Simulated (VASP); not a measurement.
A 63-atom supercell of C (diamond) holds Sn on the C site with a neighbouring C vacancy in charge state +1. It is relaxed twice, with the total moment held at 1 and at 3 μB. The numbers are results of PBE GGA, VASP's PBE PAW potentials (set 64) (plane waves; VASP 6.6.1), not measurements. Settings: PREC = Normal, LREAL = Auto, ISYM = 0, NELECT = 251.0, EDIFF = 1E-5, 400 eV cut-off, 1×1×1 Γ-centred mesh, Gaussian smearing of 0.050 eV, potentials C Sn.

The cell is charged, with a uniform compensating background. The supercell is sampled at Γ alone, which is coarse: total energies, pressure and levels can be off, energies of defects by several tenths of an eV.

Which spin state lies lower, and by how much?

The state with 1 μB lies lower, by 1.71 eV.

The cell is a supercell with a defect, built from C (diamond).
